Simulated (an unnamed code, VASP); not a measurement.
# Y2NF2 (Y2NF2 MXene, 1 layer): VASP beside the unnamed code, part 2 of 2

One calculation is typed for both programs; each brings its own data sets. How far apart do they land? Of the first pair: The structure shown is the start of the unnamed-code relaxation below; VASP solves that cell, so the two are compared at the walk's first step.

VASP 6.6.1 and the unnamed code.

So far: The structure; the unnamed code: relaxation, PBE.

## Step 3: VASP: single point, PBE, start cell, pair 1

Level of this step: VASP Kohn-Sham DFT of a periodic cell, PBE, VASP PAW PBE potentials, recommended; plane waves and PAW (F, Y_sv, N) (VASP).

The same cell, functional, mesh and smearing now go to VASP, with its own data sets.

Lines of VASP's logs that name or quote its potential files are left out.

INCAR reads:

```
ALGO     = Normal         # electronic algorithm
DIPOL    = 0.5 0.5 0.500
EDIFF    = 1E-6           # SCF threshold, eV
ENCUT    = 520            # plane-wave cutoff, eV
GGA      = PE             # functional
IDIPOL   = 3            
ISIF     = 2              # what is computed and relaxed
ISMEAR   = -1             # smearing method
LASPH    = True           # aspherical terms in the spheres
LCHARG   = True           # write CHGCAR
LDIPOL   = True         
LELF     = True           # ELF
LREAL    = False          # projectors in reciprocal space
LVACPOTAV= True         
LVHAR    = True         
LWAVE    = False          # write WAVECAR
NBANDS   = 28             # bands
NELM     = 60             # most SCF steps
PREC     = Accurate       # precision mode
SIGMA    = 0.05           # smearing width, eV
```

POSCAR reads:

```
Y2NF2
1.0
    3.4062600000      0.0000000000      0.0000000000
   -1.7031300000      2.9499076919      0.0000000000
    0.0000000000      0.0000000000     20.9953007067
F Y N
2 2 1
Direct
    0.3333333333      0.6666666667      0.3810376480
    0.6666666667      0.3333333333      0.6189623520
    0.6666666667      0.3333333333      0.4359847489
    0.3333333333      0.6666666667      0.5640152511
    0.0000000000      0.0000000000      0.5000000000
```

KPOINTS reads:

```
k-points
0
Gamma
  12 12 1
```

PAW data sets: F, Y_sv and N (PBE family, release 64).

Run with:

```console
> mpirun -np 1 vasp_std > vasp.out
```

Numbers of over 12 decimals in the logs are rounded to 6 here.

Log:

```text
[banner, memory and clock lines left out]
POSCAR found type information on POSCAR F Y N
 POSCAR found :  3 types and       5 ions
 LDA part: xc-table for (Slater+PW92), standard interpolation
 POSCAR, INCAR and KPOINTS ok, starting setup
 FFT: planning ... GRIDC
 FFT: planning ... GRID_SOFT
 FFT: planning ... GRID
 WAVECAR not read
 entering main loop
N       E                     dE             d eps       ncg     rms          rms(c)
DAV:   1     0.336476264078E+03    0.33648E+03   -0.20173E+04  1208   0.125E+03
DAV:   2    -0.809145020853E+01   -0.34457E+03   -0.33804E+03  1332   0.335E+02
DAV:   3    -0.433860974365E+02   -0.35295E+02   -0.35045E+02  1496   0.982E+01
DAV:   4    -0.456458525811E+02   -0.22598E+01   -0.22514E+01  1936   0.202E+01
DAV:   5    -0.456841452903E+02   -0.38293E-01   -0.38289E-01  1464   0.261E+00    0.453E+01
DAV:   6    -0.391615351793E+02    0.65226E+01   -0.39446E+01  1268   0.301E+01    0.424E+01
DAV:   7    -0.389918071047E+02    0.16973E+00   -0.21297E+00  1432   0.775E+00    0.275E+01
DAV:   8    -0.388029095699E+02    0.18890E+00   -0.70461E-01  1516   0.487E+00    0.356E+00
DAV:   9    -0.387885812421E+02    0.14328E-01   -0.12339E-01  1408   0.150E+00    0.655E-01
DAV:  10    -0.387761897060E+02    0.12392E-01   -0.20859E-02  1480   0.744E-01    0.346E-01
DAV:  11    -0.387683869811E+02    0.78027E-02   -0.63725E-03  1508   0.428E-01    0.287E-01
DAV:  12    -0.387637878069E+02    0.45992E-02   -0.56015E-03  1488   0.419E-01    0.801E-02
DAV:  13    -0.387632799927E+02    0.50781E-03   -0.21351E-03  1412   0.222E-01    0.604E-02
DAV:  14    -0.387646629411E+02   -0.13829E-02   -0.63316E-04  1332   0.134E-01    0.260E-02
DAV:  15    -0.387653115984E+02   -0.64866E-03   -0.16371E-04  1428   0.623E-02    0.222E-02
DAV:  16    -0.387657250127E+02   -0.41341E-03   -0.50243E-05  1380   0.295E-02    0.928E-03
DAV:  17    -0.387659072780E+02   -0.18227E-03   -0.87609E-06  1276   0.117E-02    0.340E-03
DAV:  18    -0.387660128843E+02   -0.10561E-03   -0.75020E-06  1156   0.106E-02    0.212E-03
DAV:  19    -0.387660805121E+02   -0.67628E-04   -0.86641E-06  1172   0.760E-03    0.225E-03
DAV:  20    -0.387660905666E+02   -0.10054E-04   -0.22388E-07  1176   0.196E-03    0.781E-04
DAV:  21    -0.387661100686E+02   -0.19502E-04   -0.88209E-07  1104   0.249E-03    0.149E-03
DAV:  22    -0.387661132715E+02   -0.32029E-05   -0.58112E-08  1080   0.106E-03    0.211E-04
DAV:  23    -0.387661145066E+02   -0.12350E-05   -0.17339E-08  1012   0.522E-04    0.139E-04
DAV:  24    -0.387661147526E+02   -0.24606E-06   -0.59058E-09   980   0.335E-04
   1 F= -.38766115E+02 E0= -.38762135E+02  d E =-.795853E-02
[... lines that VASP prints between these steps are left out, but for these:]
|                                                                             |
|           W    W    AA    RRRRR   N    N  II  N    N   GGGG   !!!           |
|           W    W   A  A   R    R  NN   N  II  NN   N  G    G  !!!           |
|           W    W  A    A  R    R  N N  N  II  N N  N  G       !!!           |
|           W WW W  AAAAAA  RRRRR   N  N N  II  N  N N  G  GGG   !            |
|           WW  WW  A    A  R   R   N   NN  II  N   NN  G    G                |
|           W    W  A    A  R    R  N    N  II  N    N   GGGG   !!!           |
|                                                                             |
|     Did not find any points to average over, which means that no vacuum     |
|     field-free region was found. Please increase the size of  your cell     |
|     in the dimension of the dipole correction to obtain accurate            |
|     workfunction values.                                                    |
|                                                                             |
```

Parts of OUTCAR (step 3):

```text
 ion  position               nearest neighbor table
   1  0.333  0.667  0.381-   3 2.28   3 2.28   3 2.28
   2  0.667  0.333  0.619-   4 2.28   4 2.28   4 2.28
   3  0.667  0.333  0.436-   1 2.28   1 2.28   1 2.28   5 2.38   5 2.38   5 2.38   4 3.33   4 3.33
                             4 3.33
   4  0.333  0.667  0.564-   2 2.28   2 2.28   2 2.28   5 2.38   5 2.38   5 2.38   3 3.33   3 3.33
                             3 3.33
   5  0.000  0.000  0.500-   3 2.38   4 2.38   3 2.38   4 2.38   3 2.38   4 2.38

----------------------------------------------------------------------------------------

  volume of cell :     210.9640

  direct lattice vectors                    reciprocal lattice vectors
     3.406260000  0.000000000  0.000000000     0.293577120  0.169496829  0.000000000
    -1.703130000  2.949907692  0.000000000     0.000000000  0.338993658  0.000000000
     0.000000000  0.000000000 20.995300707     0.000000000  0.000000000  0.047629706

 Following reciprocal coordinates:
            Coordinates               Weight
  0.000000  0.000000  0.000000      1.000000
  0.083333  0.000000  0.000000      6.000000
  0.166667 -0.000000  0.000000      6.000000
  0.250000  0.000000  0.000000      6.000000
  0.333333  0.000000  0.000000      6.000000
  0.416667 -0.000000  0.000000      6.000000
  0.500000  0.000000  0.000000      3.000000
  0.083333  0.083333  0.000000      6.000000
  0.166667  0.083333  0.000000     12.000000
  0.250000  0.083333  0.000000     12.000000
  0.333333  0.083333  0.000000     12.000000
  0.416667  0.083333  0.000000     12.000000
  0.166667  0.166667  0.000000      6.000000
  0.250000  0.166667  0.000000     12.000000
  0.333333  0.166667  0.000000     12.000000
  0.416667  0.166667  0.000000      6.000000
  0.250000  0.250000  0.000000      6.000000
  0.333333  0.250000  0.000000     12.000000
[...]
20      -3.3973      2.00000
     21      -0.3708      2.00000
     22       2.5559      0.00000
     23       3.3115      0.00000
     24       3.6145      0.00000
     25       4.4362      0.00000
     26       4.7791      0.00000
     27       5.0902      0.00000
     28       5.3768      0.00000

 k-point    13 :       0.1667    0.1667    0.0000
  band No.  band energies     occupation
      1     -42.7364      2.00000
      2     -42.6774      2.00000
      3     -26.4766      2.00000
      4     -26.4588      2.00000
      5     -23.3235      2.00000
      6     -22.7958      2.00000
      7     -22.7358      2.00000
      8     -22.6110      2.00000
      9     -22.3447      2.00000
     10     -22.2202      2.00000
     11     -13.7757      2.00000
     12      -7.8960      2.00000
     13      -7.8490      2.00000
     14      -7.6782      2.00000
     15      -7.5485      2.00000
     16      -7.5103      2.00000
     17      -7.4702      2.00000
     18      -3.9700      2.00000
     19      -3.7841      2.00000
     20      -3.4835      2.00000
     21       0.9095      0.00004
     22       1.0298      0.00000
     23       2.6358      0.00000
     24       2.8168      0.00000
     25       3.3029      0.00000
     26       3.7736      0.00000
     27       3.8868      0.00000
     28       4.2720      0.00000

 k-point    14 :       0.2500    0.1667    0.0000
  band No.  band energies     occupation
      1     -42.7051      2.00000
      2     -42.6609      2.00000
      3     -26.5236      2.00000
      4     -26.5007      2.00000
      5     -23.3060      2.00000
      6     -22.9283      2.00000
      7     -22.7902      2.00000
      8     -22.6288      2.00000
      9     -22.4489      2.00000
     10     -22.2221      2.00000
     11     -13.7374      2.00000
     12      -7.9239      2.00000
     13      -7.9017      2.00000
     14      -7.6374      2.00000
     15      -7.5585      2.00000
     16      -7.4221      2.00000
     17      -7.3954      2.00000
     18      -4.0931      2.00000
     19      -3.7088      2.00000
     20      -3.5841      2.00000
     21       0.5517      0.04483
     22       1.5038      0.00000
     23       2.9646      0.00000
     24       3.2170      0.00000
     25       3.6020      0.00000
     26       4.0559      0.00000
     27       4.4773      0.00000
     28       5.0049      0.00000

 k-point    15 :       0.3333    0.1667    0.0000
  band No.  band energies     occupation
      1     -42.6798      2.00000
      2     -42.6509      2.00000
      3     -26.5587      2.00000
      4     -26.5359      2.00000
      5     -23.2432      2.00000
      6     -23.0277      2.00000
      7     -22.8350      2.00000
      8     -22.6713      2.00000
      9     -22.5015      2.00000
     10     -22.2545      2.00000
     11     -13.7081      2.00000
     12      -7.9781      2.00000
     13      -7.9166      2.00000
     14      -7.6279      2.00000
     15      -7.5508      2.00000
     16      -7.3548      2.00000
     17      -7.3494      2.00000
     18      -4.1675      2.00000
     19      -3.6668      2.00000
     20      -3.6213      2.00000
     21       0.2869      1.64145
     22       2.2212      0.00000
     23       2.8977      0.00000
     24       3.4546      0.00000
     25       4.2129      0.00000
     26       4.3146      0.00000
     27       4.9166      0.00000
     28       5.4553      0.00000

------------------------ aborting loop because EDIFF is reached ----------------------------------------

  FORCE on cell =-STRESS in cart. coord.  units (eV):
  Direction    XX          YY          ZZ          XY          YZ          ZX
  --------------------------------------------------------------------------------------
  augment    65.74246    65.74252    66.03371     0.00005    -0.00000     0.00000
  -------------------------------------------------------------------------------------
  Total        3.7451712      3.7451712      2.3602694     -0.0000000      0.0000000      0.0000000
  in kB       28.4429040     28.4429040     17.9251929     -0.0000000      0.0000000      0.0000000
  external PRESSURE =      24.9370003 kB  Pullay stress =       0.0000000 kB

 VOLUME and BASIS-vectors are now :
 -----------------------------------------------------------------------------
  energy-cutoff  :      520.00
  volume of cell :      210.96
      direct lattice vectors                 reciprocal lattice vectors
     3.406260000  0.000000000  0.000000000     0.293577120  0.169496829  0.000000000
    -1.703130000  2.949907692  0.000000000     0.000000000  0.338993658  0.000000000
     0.000000000  0.000000000 20.995300707     0.000000000  0.000000000  0.047629706

 POSITION                                       TOTAL-FORCE (eV/Angst)
 -----------------------------------------------------------------------------------
     -0.00000      1.96661      8.00000        -0.000000      0.000000     -1.051164
      1.70313      0.98330     12.99530         0.000000     -0.000000      1.051164
      1.70313      0.98330      9.15363         0.000000      0.000000      1.037170
     -0.00000      1.96661     11.84167         0.000000     -0.000000     -1.037170
      0.00000      0.00000     10.49765         0.000000      0.000000      0.000000
 -----------------------------------------------------------------------------------
    total drift:                                0.000000      0.000000      0.000000

  FREE ENERGIE OF THE ION-ELECTRON SYSTEM (eV)
  ---------------------------------------------------
  free  energy   TOTEN  =       -38.7661147526 eV

  energy  without entropy=      -38.7581562216  energy(sigma->0) =      -38.76213549

 vacuum level on the upper side and lower side of the slab         2.757         2.757

[... 4 further parts left out ...]
```

## Step 4: Side by side

Known differences besides the potentials themselves: the cutoff is 420 eV in the unnamed code and 520 eV in VASP. Total energies have different zeros and are not compared.

Forces (eV/Å; atoms numbered as in POSCAR):

```csv
atom,"unnamed code x, y, z","VASP x, y, z"
F1,"0.000, 0.000, -1.050","0.000, 0.000, -1.051"
F2,"0.000, 0.000, 1.050","0.000, 0.000, 1.051"
Y3,"0.000, 0.000, 1.029","0.000, 0.000, 1.037"
Y4,"0.000, 0.000, -1.029","0.000, 0.000, -1.037"
N5,"0.000, 0.000, 0.000","0.000, 0.000, 0.000"
```

The forces differ by 2.9 meV/Å r.m.s., which is 0.5 % of the r.m.s. force of 0.539 eV/Å (both taken over all components). Where the cell holds vacuum, a pressure given here is an average over it and none of the material.

## Step 5: unnamed code: relaxation, PBE

This run makes the geometry at which the two programs are then compared.

The structure compared here is the end of the unnamed-code relaxation.

This is the run of step 2 again, met here at its other cell.

## Step 6: VASP: single point, PBE, cell relaxed in part, pair 2

The same cell, functional, mesh and smearing now go to VASP, with its own data sets.

INCAR reads:

```
  PREC = Accurate
  ENCUT = 520
  EDIFF = 1E-7
  ISMEAR = -1
  SIGMA = 0.05
  LREAL = False
  LASPH = True
  NELM = 80
  ALGO = Normal
  ISIF = 2
  LWAVE = False
  LCHARG = False
  LDIPOL = True
  IDIPOL = 3
  DIPOL = 0.5 0.5 0.500
  GGA = PE
  NBANDS = 28
```

POSCAR reads:

```
Y2NF2
1.0
    3.4637663967      0.0000000000      0.0000000000
   -1.7318831983      2.9997096923      0.0000000000
    0.0000000000      0.0000000000     20.9953007067
F Y N
2 2 1
Direct
    0.3333333333      0.6666666667      0.3770877749
    0.6666666667      0.3333333333      0.6229122290
    0.6666666667      0.3333333333      0.4366233544
    0.3333333333      0.6666666667      0.5633766441
    0.0000000000      0.0000000000      0.4999999976
```

KPOINTS reads:

```
regular mesh
0
Gamma
  12 12 1
```

Run with:

```console
> mpirun -np 1 vasp_std > vasp.out
```

Log:

```text
[... set-up lines as in an earlier step ...]
 entering main loop
N       E                     dE             d eps       ncg     rms          rms(c)
DAV:   1     0.339840898424E+03    0.33984E+03   -0.19892E+04  1208   0.125E+03
DAV:   2    -0.646844715141E+01   -0.34631E+03   -0.33881E+03  1344   0.336E+02
DAV:   3    -0.429114477502E+02   -0.36443E+02   -0.36192E+02  1444   0.995E+01
DAV:   4    -0.456145126209E+02   -0.27031E+01   -0.26957E+01  1980   0.217E+01
[...]
DAV:  23    -0.389266467541E+02   -0.12770E-05   -0.22087E-08  1128   0.665E-04    0.333E-04
DAV:  24    -0.389266470031E+02   -0.24906E-06   -0.32581E-09   992   0.280E-04    0.884E-05
DAV:  25    -0.389266470766E+02   -0.73448E-07   -0.22890E-09  1000   0.231E-04
   1 F= -.38926647E+02 E0= -.38922303E+02  d E =-.868754E-02
```

Hardware: 1 MPI rank of an x86-64 processor (model not recorded), shared host.

Parts of OUTCAR (step 6):

```text
 POSITION                                       TOTAL-FORCE (eV/Angst)
 -----------------------------------------------------------------------------------
     -0.00000      1.99981      7.91707         0.000000      0.000000     -0.004812
      1.73188      0.99990     13.07823        -0.000000      0.000000      0.004812
      1.73188      0.99990      9.16704        -0.000000      0.000000      0.006058
     -0.00000      1.99981     11.82826        -0.000000      0.000000     -0.006058
      0.00000      0.00000     10.49765        -0.000000      0.000000      0.000000
 -----------------------------------------------------------------------------------
    total drift:                                0.000000     -0.000000     -0.000085

  FREE ENERGIE OF THE ION-ELECTRON SYSTEM (eV)
  ---------------------------------------------------
  free  energy   TOTEN  =       -38.9266470766 eV

  energy  without entropy=      -38.9179595363  energy(sigma->0) =      -38.92230331
```

## Step 7: Differences

What differs besides the data sets and the points named for the pairs above, as far as they apply: the unnamed code's pressure holds a Pulay correction, VASP's none. Total energies have different zeros and are not compared.

Both answers:

```csv
quantity,unnamed code,VASP,difference
pressure (GPa),0.01,-0.05,+0.05
```

The largest component of a force difference here is 7 meV/Å. Where the cell holds vacuum, a pressure given here is an average over it and none of the material.

## Step 8: What came out

```
r.m.s. force difference (single point, PBE, start cell, pair 1)          : 0.55 % of the r.m.s. force
difference in pressure (single point, PBE, cell relaxed in part, pair 2) : 0.055 GPa
```

What this shows: The r.m.s. force difference is 0.55 % of the r.m.s. force (single point, PBE, start cell, pair 1), within the 3 % picked in this series as the mark of a large difference. Such differences can come from data sets, numerical settings and the points named under the comparisons, not from the functional's error against experiment.

[Lines on the potential files, build, host, timing and source positions are cut from VASP's logs without a mark.]

[Logs are printed without paths, hosts, clocks, repeated set-up lines and the standing remarks that a program may print on its own settings, such as how far it seeks lower states.]

[Hosts, paths, dates, database ids (printed as entryN), source tags and the programs' standing remarks are cut or masked in the printed files.]

[VASP runs that did not converge can be left out without a line of their own.]
